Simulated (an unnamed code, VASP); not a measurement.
# NiS2 (1T-NiS2 6 layers, AA): VASP beside the unnamed code, part 2 of 2

One calculation is typed for both programs; each brings its own data sets. How far apart do they land? Of the first pair: The structure shown is the start of the unnamed-code relaxation below; VASP solves that cell, so the two are compared at the walk's first step.

VASP 6.6.1 and the unnamed code.

So far: Starting point; the unnamed code: relaxation, PBE with D3(BJ).

## (3) VASP: single point, PBE with D3(BJ), start cell, pair 1

Level of this step: PBE with D3(BJ), no spin polarisation; plane waves and PAW (S, Ni) (VASP).

The same cell, functional, mesh and smearing now go to VASP, with its own data sets.

Lines of VASP's logs that name or quote its potential files are left out.

Input file INCAR:

```
SYSTEM = NiS2
PREC = Accurate
ENCUT = 520
EDIFF = 1E-06
NELM = 120
ISMEAR = -1
SIGMA = 0.05
LREAL = .FALSE.
ALGO = Normal
GGA = PE
IVDW = 12
NBANDS = 84
LASPH = .TRUE.
LORBIT = 11
LWAVE = .FALSE.
LCHARG = .FALSE.
ISIF = 2
LDIPOL = .TRUE.
IDIPOL = 3
DIPOL = 0.5 0.5 0.5
LVHAR = .TRUE.
GGA_COMPAT = .FALSE.
NELMDL = -8
KPAR = 4
```

Input file POSCAR:

```
NiS2
1.0
    3.3500000000      0.0000000000      0.0000000000
   -1.6750000000      2.9011850000      0.0000000000
    0.0000000000      0.0000000000     85.4244760000
S Ni
12 6
Direct
    0.6666666667      0.3333333333      0.3406517823
    0.3333333333      0.6666666667      0.3645022358
    0.6666666667      0.3333333333      0.3996209763
    0.3333333333      0.6666666667      0.4234714299
    0.6666666667      0.3333333333      0.4585901703
    0.3333333333      0.6666666667      0.4824406298
    0.6666666667      0.3333333333      0.5175593702
    0.3333333333      0.6666666667      0.5414098297
    0.6666666667      0.3333333333      0.5765285701
    0.3333333333      0.6666666667      0.6003790236
    0.6666666667      0.3333333333      0.6354977641
    0.3333333333      0.6666666667      0.6593482177
    0.0000000000      0.0000000000      0.3525770061
    0.0000000000      0.0000000000      0.4115462060
    0.0000000000      0.0000000000      0.4705154000
    0.0000000000      0.0000000000      0.5294846000
    0.0000000000      0.0000000000      0.5884537940
    0.0000000000      0.0000000000      0.6474229939
```

Input file KPOINTS:

```
Automatic mesh
0
Gamma
12 12 1
0 0 0
```

Potentials, in the order of the species: S and Ni (PBE family, release 64).

Run with:

```sh
> mpirun -np 4 vasp_std
```

Numbers of over 12 decimals in the logs are rounded to 6 here.

Output:

```text
[banner, memory and clock lines left out]
running    4 mpi-ranks, on    1 nodes
 distrk:  each k-point on    1 cores,    4 groups
 distr:  one band on    1 cores,    1 groups

 POSCAR found type information on POSCAR S Ni
 POSCAR found :  2 types and      18 ions
|                                                                             |
|               ----> ADVICE to this user running VASP <----                  |
|                                                                             |
|     You have a (more or less) 'large supercell' and for larger cells it     |
|     might be more efficient to use real-space projection operators.         |
|     Therefore, try LREAL= Auto in the INCAR file.                           |
|     Mind: For very accurate calculation, you might also keep the            |
|     reciprocal projection scheme (i.e. LREAL=.FALSE.).                      |
|                                                                             |

 LDA part: xc-table for (Slater+PW92), standard interpolation
|                                                                             |
|           W    W    AA    RRRRR   N    N  II  N    N   GGGG   !!!           |
|           W    W   A  A   R    R  NN   N  II  NN   N  G    G  !!!           |
|           W    W  A    A  R    R  N N  N  II  N N  N  G       !!!           |
|           W WW W  AAAAAA  RRRRR   N  N N  II  N  N N  G  GGG   !            |
|           WW  WW  A    A  R   R   N   NN  II  N   NN  G    G                |
|           W    W  A    A  R    R  N    N  II  N    N   GGGG   !!!           |
|                                                                             |
|     One of the lattice vectors is very long (>50 A), but AMIN is rather     |
|     large. This can spoil convergence since charge sloshing might occur     |
|     along the long lattice vector. If problems with convergence are         |
|     observed, try to decrease AMIN to a smaller value (e.g. 0.01).          |
|     Note: This warning only applies if the self-consistency cycle is        |
|     used.                                                                   |
|                                                                             |

 POSCAR, INCAR and KPOINTS ok, starting setup
 FFT: planning ... GRIDC
 FFT: planning ... GRID_SOFT
 FFT: planning ... GRID
 WAVECAR not read
 entering main loop
       N       E                     dE             d eps       ncg     rms          rms(c)
DAV:   1     0.113596198432E+04    0.11360E+04   -0.51108E+04  3264   0.132E+03
DAV:   2     0.981639265735E+02   -0.10378E+04   -0.98701E+03  3876   0.310E+02
DAV:   3    -0.899922001296E+02   -0.18816E+03   -0.17994E+03  3896   0.145E+02
DAV:   4    -0.101681717098E+03   -0.11690E+02   -0.11345E+02  3660   0.387E+01
DAV:   5    -0.102109517704E+03   -0.42780E+00   -0.42680E+00  4440   0.770E+00
DAV:   6    -0.102118916671E+03   -0.93990E-02   -0.93919E-02  3992   0.107E+00
DAV:   7    -0.102119358759E+03   -0.44209E-03   -0.44200E-03  4752   0.235E-01
DAV:   8    -0.102119370457E+03   -0.11698E-04   -0.11692E-04  4064   0.296E-02    0.518E+01
DAV:   9    -0.146459908915E+03   -0.44341E+02   -0.33485E+02  4028   0.229E+02    0.950E+01
DAV:  10    -0.107796917990E+03    0.38663E+02   -0.60113E+01  3888   0.811E+01    0.525E+01
DAV:  11    -0.922049426528E+02    0.15592E+02   -0.97423E+01  4096   0.138E+02    0.482E+01
DAV:  12    -0.109079572382E+03   -0.16875E+02   -0.16905E+02  4992   0.655E+01    0.644E+01
DAV:  13    -0.958660675457E+02    0.13214E+02   -0.48030E+01  4508   0.419E+01    0.470E+01
DAV:  14    -0.857598567862E+02    0.10106E+02   -0.50194E+01  4472   0.549E+01    0.131E+01
[...]
DAV:  38    -0.845805106459E+02    0.77709E-02   -0.35910E-02  5392   0.201E+00    0.205E-01
DAV:  39    -0.845805973363E+02   -0.86690E-04   -0.17217E-03  3548   0.151E-01    0.170E-01
DAV:  40    -0.845805285985E+02    0.68738E-04   -0.30084E-04  5576   0.201E-01    0.172E-01
DAV:  41    -0.845805188503E+02    0.97482E-05   -0.59725E-05  4632   0.555E-02    0.160E-01
DAV:  42    -0.845805146680E+02    0.41823E-05   -0.24188E-05  4608   0.484E-02    0.157E-01
DAV:  43    -0.845805388247E+02   -0.24157E-04   -0.50575E-05  4312   0.499E-02    0.132E-01
DAV:  44    -0.845805469850E+02   -0.81603E-05   -0.22288E-05  4720   0.425E-02    0.124E-01
DAV:  45    -0.845805479212E+02   -0.93626E-06   -0.50641E-06  3248   0.116E-02
   1 F= -.90569257E+02 E0= -.90543883E+02  d E =-.507480E-01
```

From OUTCAR (step 3):

```text
ion  position               nearest neighbor table
   1  0.667  0.333  0.341-  13 2.19  13 2.19  13 2.19
   2  0.333  0.667  0.365-  13 2.19  13 2.19  13 2.19
   3  0.667  0.333  0.400-  14 2.19  14 2.19  14 2.19
   4  0.333  0.667  0.423-  14 2.19  14 2.19  14 2.19
   5  0.667  0.333  0.459-  15 2.19  15 2.19  15 2.19
   6  0.333  0.667  0.482-  15 2.19  15 2.19  15 2.19
   7  0.667  0.333  0.518-  16 2.19  16 2.19  16 2.19
   8  0.333  0.667  0.541-  16 2.19  16 2.19  16 2.19
   9  0.667  0.333  0.577-  17 2.19  17 2.19  17 2.19
  10  0.333  0.667  0.600-  17 2.19  17 2.19  17 2.19
  11  0.667  0.333  0.635-  18 2.19  18 2.19  18 2.19
  12  0.333  0.667  0.659-  18 2.19  18 2.19  18 2.19
  13  0.000  0.000  0.353-   1 2.19   1 2.19   1 2.19   2 2.19   2 2.19   2 2.19
  14  0.000  0.000  0.412-   4 2.19   4 2.19   4 2.19   3 2.19   3 2.19   3 2.19
  15  0.000  0.000  0.471-   5 2.19   6 2.19   5 2.19   5 2.19   6 2.19   6 2.19
  16  0.000  0.000  0.529-   8 2.19   7 2.19   8 2.19   8 2.19   7 2.19   7 2.19
  17  0.000  0.000  0.588-   9 2.19   9 2.19   9 2.19  10 2.19  10 2.19  10 2.19
  18  0.000  0.000  0.647-  12 2.19  12 2.19  12 2.19  11 2.19  11 2.19  11 2.19

  LATTYP: Found a hexagonal cell.
 ALAT       =     3.3500000000
 C/A-ratio  =    25.4998435821

 Subroutine GETGRP returns: Found 12 space group operations
 (whereof 12 operations were pure point group operations)

The static configuration has the point symmetry D_3d.

 Found     19 irreducible k-points:

   k-points           NKPTS =     19   k-points in BZ     NKDIM =     19   number of bands    NBANDS=     84

   dimension x,y,z NGX =    28 NGY =   28 NGZ =  640
   dimension x,y,z NGXF=    56 NGYF=   56 NGZF= 1280

   ENCUT  =  520.0 eV  38.22 Ry    6.18 a.u.   6.23  6.23158.83*2*pi/ulx,y,z

   NELECT =     132.0000    total number of electrons

 k-points in reciprocal lattice and weights: Automatic mesh
   0.00000000  0.00000000  0.00000000       0.007
   0.08333333 -0.00000000  0.00000000       0.042
   0.16666667 -0.00000000  0.00000000       0.042
   0.25000000  0.00000000  0.00000000       0.042
   0.33333333 -0.00000000  0.00000000       0.042
   0.41666667  0.00000000  0.00000000       0.042
   0.50000000  0.00000000  0.00000000       0.021
   0.08333333  0.08333333  0.00000000       0.042
   0.16666667  0.08333333  0.00000000       0.083
[...]
0.33333333  0.25000000  0.00000000       0.083
   0.33333333  0.33333333  0.00000000       0.014

 dipolmoment           0.000000      0.000000      0.000000 electrons x Angstroem

 average (electrostatic) potential at core
       1 -93.4531       2 -93.5426       3 -93.5896       4 -93.6059       5 -93.5919
       6 -93.5925       7 -93.5925       8 -93.5919       9 -93.6059      10 -93.5896
      11 -93.5426      12 -93.4531      13 -93.9267      14 -93.9534      15 -93.9465
      16 -93.9465      17 -93.9534      18 -93.9267

 E-fermi :  -1.0226

 k-point     1 :       0.0000    0.0000    0.0000
  band No.  band energies     occupation
    ...
     62      -1.8979      2.00000
     63      -1.8645      2.00000
     64      -1.5281      1.99992
     65      -1.2474      1.97793
     66      -1.0654      1.40390
     67       0.1425      0.00000
     68       0.1425      0.00000
     69       0.1721      0.00000
     70       0.1721      0.00000
     71       0.2161      0.00000
    ...

 k-point     2 :       0.0833   -0.0000    0.0000
  band No.  band energies     occupation
    ...
     61      -2.0118      2.00000
     62      -1.8823      2.00000
     63      -1.6573      1.99999
     64      -1.3767      1.99832
     65      -1.1291      1.78765
     66      -0.9645      0.47665
     67      -0.1898      0.00000
     68      -0.1463      0.00000
     69      -0.0834      0.00000
     70      -0.0216      0.00000
    ...

 k-point     3 :       0.1667   -0.0000    0.0000
  band No.  band energies     occupation
    ...
     61      -2.1367      2.00000
     62      -1.8440      2.00000
     63      -1.5619      1.99996
     64      -1.3055      1.99305
     65      -1.0812      1.52680
     66      -0.8852      0.12034
     67      -0.7394      0.00691
     68      -0.6723      0.00181
     69      -0.6182      0.00061
     70      -0.6174      0.00060
    ...

 Edisp (eV)   -5.98871

  Total      15.83626    15.83626    18.25108     0.00000     0.00000    -0.00000
  in kB      30.56052    30.56051    35.22058     0.00000     0.00000    -0.00000
  external pressure =       32.11 kB  Pullay stress =        0.00 kB

  energy-cutoff  :      520.00
  volume of cell :      830.24
      direct lattice vectors                 reciprocal lattice vectors
     3.350000000  0.000000000  0.000000000     0.298507463  0.172343370  0.000000000
    -1.675000000  2.901185000  0.000000000     0.000000000  0.344686740  0.000000000
     0.000000000  0.000000000 85.424476000     0.000000000  0.000000000  0.011706247

 POSITION                                       TOTAL-FORCE (eV/Angst)
 -----------------------------------------------------------------------------------
      1.67500      0.96706     29.10000         0.000000     -0.000000     -1.904270
     -0.00000      1.93412     31.13741         0.000000     -0.000000      1.890438
      1.67500      0.96706     34.13741        -0.000000      0.000000     -1.910939
     -0.00000      1.93412     36.17483        -0.000000      0.000000      1.923023
      1.67500      0.96706     39.17482        -0.000000      0.000000     -1.933462
     -0.00000      1.93412     41.21224        -0.000000     -0.000000      1.937734
      1.67500      0.96706     44.21224         0.000000      0.000000     -1.937734
     -0.00000      1.93412     46.24965         0.000000     -0.000000      1.933462
      1.67500      0.96706     49.24965         0.000000     -0.000000     -1.923023
     -0.00000      1.93412     51.28706        -0.000000      0.000000      1.910939
      1.67500      0.96706     54.28706         0.000000      0.000000     -1.890438
     -0.00000      1.93412     56.32448        -0.000000      0.000000      1.904270
      0.00000      0.00000     30.11871        -0.000000     -0.000000      0.210655
      0.00000      0.00000     35.15612         0.000000      0.000000      0.014809
      0.00000      0.00000     40.19353         0.000000     -0.000000     -0.002948
      0.00000      0.00000     45.23094         0.000000     -0.000000      0.002948
      0.00000      0.00000     50.26836         0.000000     -0.000000     -0.014809
      0.00000      0.00000     55.30577         0.000000      0.000000     -0.210655
 -----------------------------------------------------------------------------------
    total drift:                               -0.000000      0.000000      0.000019

  FREE ENERGIE OF THE ION-ELECTRON SYSTEM (eV)
  ---------------------------------------------------
  free  energy   TOTEN  =       -90.5692572206 eV

  energy  without entropy=      -90.5185092111  energy(sigma->0) =      -90.54388322

 vacuum level on the upper side and lower side of the slab         4.178         4.178

 total charge
# of ion       s       p       d       tot
------------------------------------------
    1        1.371   2.296   0.000   3.667
    2        1.375   2.289   0.000   3.664
    3        1.375   2.288   0.000   3.663
    4        1.376   2.288   0.000   3.663
    5        1.375   2.287   0.000   3.662
    6        1.375   2.287   0.000   3.663
    7        1.375   2.287   0.000   3.663
    8        1.375   2.287   0.000   3.662
    9        1.376   2.288   0.000   3.663
   10        1.375   2.288   0.000   3.663
   11        1.375   2.289   0.000   3.664
   12        1.371   2.296   0.000   3.667
   13        0.532   0.802   8.381   9.715
   14        0.532   0.800   8.383   9.715
   15        0.532   0.800   8.384   9.717
   16        0.532   0.800   8.384   9.717
   17        0.532   0.800   8.383   9.715
   18        0.532   0.802   8.381   9.715
--------------------------------------------------
tot         19.685  32.278  50.295 102.258

[... 3 further parts left out ...]
```

This run has no spin polarisation, so a moment on Ni, if there is one, isn't seen.

## (4) Comparison

Known differences besides the potentials themselves: the unnamed code cuts the interaction across the vacuum, VASP repeats the sheet with a dipole correction (LDIPOL); the data sets hold 180 valence electrons in the unnamed code (on its default PAW (the set named soft_2) files) and 132 in VASP; the cutoff is 420 eV in the unnamed code and 520 eV in VASP. Total energies have different zeros and are not compared.

Forces on 9 of the 18 atoms, those with the largest forces and the largest differences (eV/Å; atoms numbered as in POSCAR):

| atom | unnamed code x, y, z | VASP x, y, z |
| --- | --- | --- |
| S1 | 0.000, 0.000, -1.950 | 0.000, 0.000, -1.904 |
| S4 | 0.000, 0.000, 1.960 | 0.000, 0.000, 1.923 |
| S5 | 0.000, 0.000, -1.970 | 0.000, 0.000, -1.933 |
| S6 | 0.000, 0.000, 1.974 | 0.000, 0.000, 1.938 |
| S7 | 0.000, 0.000, -1.974 | 0.000, 0.000, -1.938 |
| S8 | 0.000, 0.000, 1.970 | 0.000, 0.000, 1.933 |
| S9 | 0.000, 0.000, -1.960 | 0.000, 0.000, -1.923 |
| S10 | 0.000, 0.000, 1.950 | 0.000, 0.000, 1.911 |
| S12 | 0.000, 0.000, 1.950 | 0.000, 0.000, 1.904 |

The forces differ by 18 meV/Å r.m.s., which is 2.0 % of the r.m.s. force of 0.904 eV/Å (both taken over all components). VASP's last cycles still show a density residual of 1e-02, so its state may not be settled. Where the cell holds vacuum, a pressure given here is an average over it and none of the material.

## (5) the unnamed code: relaxation, PBE with D3(BJ)

This run makes the geometry at which the two programs are then compared.

The structure compared here is the end of the unnamed-code relaxation.

This is the run of step 2 again, met here at its other cell.

## (6) VASP: single point, PBE with D3(BJ), relaxed cell, pair 2

The same cell, functional, mesh and smearing now go to VASP, with its own data sets.

INCAR is that of step 3.

Input file POSCAR:

```
NiS2
1.0
    3.3603197379      0.0000000000      0.0000000000
   -1.6801598689      2.9101222578      0.0000000000
    0.0000000000      0.0000000000     85.4244764332
S Ni
12 6
Direct
    0.6666666667      0.3333333333      0.3560290390
    0.3333333333      0.6666666667      0.3830754941
    0.6666666667      0.3333333333      0.4084108926
    0.3333333333      0.6666666667      0.4354043028
    0.6666666667      0.3333333333      0.4605051767
    0.3333333333      0.6666666667      0.4875252522
    0.6666666667      0.3333333333      0.5124747478
    0.3333333333      0.6666666667      0.5394948233
    0.6666666667      0.3333333333      0.5645956972
    0.3333333333      0.6666666667      0.5915891074
    0.6666666667      0.3333333333      0.6169245059
    0.3333333333      0.6666666667      0.6439709610
    0.0000000000      0.0000000000      0.3697424207
    0.0000000000      0.0000000000      0.4218695922
    0.0000000000      0.0000000000      0.4739945042
    0.0000000000      0.0000000000      0.5260054958
    0.0000000000      0.0000000000      0.5781304078
    0.0000000000      0.0000000000      0.6302575793
```

KPOINTS is that of step 3.

Run with:

```sh
> mpirun -np 4 vasp_std
```

Output:

```text
[banner, memory and clock lines left out]
running    4 mpi-ranks, on    1 nodes
[...]
[... a notice as in an earlier step ...]

 LDA part: xc-table for (Slater+PW92), standard interpolation
 [... a notice as in an earlier step ...]

 POSCAR, INCAR and KPOINTS ok, starting setup
[...]
entering main loop
       N       E                     dE             d eps       ncg     rms          rms(c)
DAV:   1     0.112731121690E+04    0.11273E+04   -0.51036E+04  3256   0.131E+03
DAV:   2     0.941064549737E+02   -0.10332E+04   -0.97972E+03  3936   0.307E+02
DAV:   3    -0.904453207837E+02   -0.18455E+03   -0.17643E+03  3920   0.142E+02
DAV:   4    -0.102290537695E+03   -0.11845E+02   -0.11356E+02  3776   0.381E+01
[...]
DAV:  59    -0.859411918415E+02   -0.28482E-05   -0.23056E-06  2608   0.141E-02    0.148E-02
DAV:  60    -0.859411989771E+02   -0.71356E-05   -0.56183E-06  3392   0.701E-03    0.147E-02
DAV:  61    -0.859411995683E+02   -0.59118E-06   -0.24110E-07  2136   0.248E-03
   1 F= -.92647489E+02 E0= -.92611651E+02  d E =-.716762E-01
```

OUTCAR, selected parts (step 6):

```text
 Edisp (eV)   -6.70629

  Total      -0.31206    -0.31206    -0.32878    -0.00000     0.00000    -0.00000
  in kB      -0.59852    -0.59852    -0.63059    -0.00000     0.00000    -0.00000
  external pressure =       -0.61 kB  Pullay stress =        0.00 kB

 POSITION                                       TOTAL-FORCE (eV/Angst)
 -----------------------------------------------------------------------------------
      1.68016      0.97004     30.41359         0.000000      0.000000      0.020945
     -0.00000      1.94008     32.72402        -0.000000      0.000000     -0.003520
      1.68016      0.97004     34.88829         0.000000     -0.000000      0.002747
     -0.00000      1.94008     37.19418         0.000000     -0.000000      0.002081
      1.68016      0.97004     39.33841        -0.000000      0.000000     -0.002042
     -0.00000      1.94008     41.64659        -0.000000      0.000000      0.002437
      1.68016      0.97004     43.77789         0.000000      0.000000     -0.002437
     -0.00000      1.94008     46.08606         0.000000     -0.000000      0.002042
      1.68016      0.97004     48.23029        -0.000000      0.000000     -0.002081
     -0.00000      1.94008     50.53619        -0.000000      0.000000     -0.002747
      1.68016      0.97004     52.70045         0.000000     -0.000000      0.003520
     -0.00000      1.94008     55.01088        -0.000000     -0.000000     -0.020945
      0.00000      0.00000     31.58505        -0.000000     -0.000000     -0.008888
      0.00000      0.00000     36.03799         0.000000      0.000000     -0.002825
[...]
-----------------------------------------------------------------------------------
    total drift:                                0.000000      0.000000     -0.000000

  FREE ENERGIE OF THE ION-ELECTRON SYSTEM (eV)
  ---------------------------------------------------
  free  energy   TOTEN  =       -92.6474889877 eV

  energy  without entropy=      -92.5758128307  energy(sigma->0) =      -92.61165091

[... 1 part as in an earlier step ...]

[... 2 further parts left out ...]
[key lines of the parts left out:]
E-fermi :  -1.3597
```

## (7) Differences

What differs besides the data sets and the points named for the pairs above, as far as they apply: the data sets hold 180 valence electrons in the unnamed code (on its default PAW (the set named soft_2) files) and 132 in VASP. Total energies have different zeros and are not compared.

The largest component of a force difference here is 20 meV/Å. Where the cell holds vacuum, a pressure given here is an average over it and none of the material.

## (8) What came out

```json
{
  "r.m.s. force difference (single point, PBE with D3(BJ), start cell, pair 1)": "2.0 % of the r.m.s. force",
  "r.m.s. force difference (single point, PBE with D3(BJ), relaxed cell, pair 2)": "4.3 meV/Å"
}
```

The r.m.s. force difference is 2.0 % of the r.m.s. force (single point, PBE with D3(BJ), start cell, pair 1), within the 3 % picked in this series as the mark of a large difference. The data sets hold unlike numbers of valence electrons (180 in the unnamed code and 132 in VASP), so part of the differences may come from the potentials. How closely two codes agree says nothing of how well the functional describes the real material.

[Lines on the potential files, build, host, timing and source positions are cut from VASP's logs without a mark.]

[Logs are printed without paths, hosts, clocks, repeated set-up lines and the standing remarks that a program may print on its own settings, such as how far it seeks lower states.]

[Hosts, paths, dates, database ids (printed as entryN), source tags and the programs' standing remarks are cut or masked in the printed files.]

[VASP runs that did not converge can be left out without a line of their own.]
